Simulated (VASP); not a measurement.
All values below come from PBE GGA, VASP's PBE PAW potentials (set 64) (plane waves; VASP).

VASP input:

**INCAR**
```
SYSTEM = Na2S
PREC = Accurate
ENCUT = 400
EDIFF = 1E-6
NELM = 100
ALGO = Normal
LREAL = .FALSE.
LASPH = .TRUE.
ISMEAR = 0
SIGMA = 0.05
GGA = PE
LWAVE = .FALSE.
LCHARG = .FALSE.
ISIF = 2
AMIX = 0.6
BMIX = 0.0001
IMIX = 4
```

File KPOINTS:
```
Automatic
0
gamma
6 6 6
0 0 0
```

### POSCAR
```
Na2S
1
    0.0000000000     3.2700000000     3.2700000000
    3.2700000000     0.0000000000     3.2700000000
    3.2700000000     3.2700000000     0.0000000000
Na S
2 1
Direct
  0.2500000000   0.2500000000   0.2500000000
  0.7500000000   0.7500000000   0.7500000000
  0.0000000000   0.0000000000   0.0000000000
```

POTCAR, in this order: Na_pv S (PBE.64 set). Program: vasp_std.

The resulting files:

### OSZICAR
```
       N       E                     dE             d eps       ncg     rms          rms(c)
DAV:   1     0.132665622741E+03    0.13267E+03   -0.94991E+03   448   0.126E+03
DAV:   2    -0.780141301916E+00   -0.13345E+03   -0.13101E+03   484   0.334E+02
DAV:   3    -0.106665986350E+02   -0.98865E+01   -0.98494E+01   550   0.947E+01
DAV:   4    -0.108212168583E+02   -0.15462E+00   -0.15453E+00   538   0.129E+01
DAV:   5    -0.108249205997E+02   -0.37037E-02   -0.37034E-02   572   0.190E+00    0.369E+00
DAV:   6    -0.101477188581E+02    0.67720E+00   -0.70435E+00   486   0.129E+01    0.514E+00
DAV:   7    -0.996698855428E+01    0.18073E+00   -0.78999E-01   470   0.508E+00    0.210E+00
DAV:   8    -0.997566208910E+01   -0.86735E-02   -0.59768E-02   448   0.175E+00    0.109E+00
DAV:   9    -0.997436901458E+01    0.12931E-02   -0.27131E-03   490   0.312E-01    0.281E-01
DAV:  10    -0.997458476342E+01   -0.21575E-03   -0.14362E-03   532   0.166E-01    0.243E-01
DAV:  11    -0.997450572179E+01    0.79042E-04   -0.24083E-04   508   0.749E-02    0.409E-02
DAV:  12    -0.997450565915E+01    0.62643E-07   -0.66719E-06   472   0.164E-02
   1 F= -.99745057E+01 E0= -.99745057E+01  d E =-.318606E-12
```

### OUTCAR
```
------------------------ aborting loop because EDIFF is reached ----------------------------------------
  FORCE on cell =-STRESS in cart. coord.  units (eV):
  Direction    XX          YY          ZZ          XY          YZ          ZX
  --------------------------------------------------------------------------------------
  Total        0.0880234      0.0880234      0.0880234      0.0000000     -0.0000000      0.0000000
  in kB        2.0166732      2.0166732      2.0166732      0.0000000     -0.0000000      0.0000000
  external PRESSURE =       2.0166732 kB  Pullay stress =       0.0000000 kB
  volume of cell :       69.93
      direct lattice vectors                 reciprocal lattice vectors
     0.000000000  3.270000000  3.270000000    -0.152905199  0.152905199  0.152905199
     3.270000000  0.000000000  3.270000000     0.152905199 -0.152905199  0.152905199
     3.270000000  3.270000000  0.000000000     0.152905199  0.152905199 -0.152905199
 POSITION                                       TOTAL-FORCE (eV/Angst)
 -----------------------------------------------------------------------------------
      1.63500      1.63500      1.63500         0.000000      0.000000     -0.000000
      4.90500      4.90500      4.90500         0.000000     -0.000000      0.000000
      0.00000      0.00000      0.00000        -0.000000     -0.000000      0.000000
 -----------------------------------------------------------------------------------
    total drift:                                0.000000     -0.000000      0.000000
  FREE ENERGIE OF THE ION-ELECTRON SYSTEM (eV)
  ---------------------------------------------------
  free  energy   TOTEN  =        -9.9745056592 eV

  energy  without entropy=       -9.9745056592  energy(sigma->0) =       -9.97450566
```
(Selected blocks of OUTCAR.)

The compound is Na2S in the antifluorite structure. The cell was not relaxed at this level. The run is one of a series of settings (AMIX = 0.6, BMIX = 0.0001, IMIX = 4 against the base run), some of them coarse on purpose.
